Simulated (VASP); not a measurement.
Calculation: PBE GGA, VASP's PBE PAW potentials (set 64) (plane waves; VASP).

The input files of a VASP run:

INCAR:
```
SYSTEM = CoSi
PREC = Accurate; ENCUT = 500; LREAL = .FALSE.
LASPH = .TRUE.
EDIFF = 1E-6; NELM = 100; ALGO = Normal
LMAXMIX = 4
ISMEAR = 1; SIGMA = 0.1
GGA = PE
IBRION = 2; NSW = 40; ISIF = 3
EDIFFG = -0.02; PSTRESS = 100
LWAVE = .FALSE.; LCHARG = .FALSE.
```

File KPOINTS:
```
Automatic mesh
0
G
 7 7 7
```

**POSCAR**
```
CoSi
1
    4.3689184939    -0.0000000000    -0.0000000000
   -0.0000000000     4.3689184939    -0.0000000000
    0.0000000000    -0.0000000000     4.3689184939
Co Si
4 4
Direct
  0.8536163217   0.6463836783   0.3536163217
  0.3536163217   0.8536163217   0.6463836783
  0.1463836783   0.1463836783   0.1463836783
  0.6463836783   0.3536163217   0.8536163217
  0.1562343896   0.3437656104   0.6562343896
  0.6562343896   0.1562343896   0.3437656104
  0.8437656104   0.8437656104   0.8437656104
  0.3437656104   0.6562343896   0.1562343896
```

POTCAR, in this order: Co Si (PBE.64 set). Program: vasp_std.

Problem. What does the run give for the energy per atom (σ→0), pressure, band gap (on the k-mesh)?

Solution. 
The energy per atom (σ→0) comes out as -6.830 eV/atom. The band gap (on the k-mesh) comes out as none (metal, semimetal or under 0.01 eV) and the pressure is 10.08 GPa.

File OSZICAR:
```
...
DAV:   9    -0.546464848539E+02    0.92090E-01   -0.33085E-01  2345   0.654E+00    0.117E+00
DAV:  10    -0.546405656390E+02    0.59192E-02   -0.21314E-02  2310   0.104E+00    0.288E-01
DAV:  11    -0.546397661777E+02    0.79946E-03   -0.27285E-03  2400   0.501E-01    0.956E-02
DAV:  12    -0.546397315588E+02    0.34619E-04   -0.25127E-04  1935   0.176E-01    0.295E-02
DAV:  13    -0.546397288932E+02    0.26656E-05   -0.61180E-05  2392   0.497E-02    0.330E-02
DAV:  14    -0.546397261427E+02    0.27505E-05   -0.91060E-06  1772   0.215E-02    0.827E-03
DAV:  15    -0.546397268062E+02   -0.66352E-06   -0.19751E-06  1234   0.151E-02
   1 F= -.49434841E+02 E0= -.49435094E+02  d E =-.494348E+02
```

The compound is CoSi in the B20 structure. It was relaxed first under an external pressure of 10 GPa. With PSTRESS set, F and E0 in the last line of OSZICAR include the pressure–volume term, so they are enthalpies; the energy per atom above leaves that term out. The run is not spin-polarised, so no magnetic state was tried.
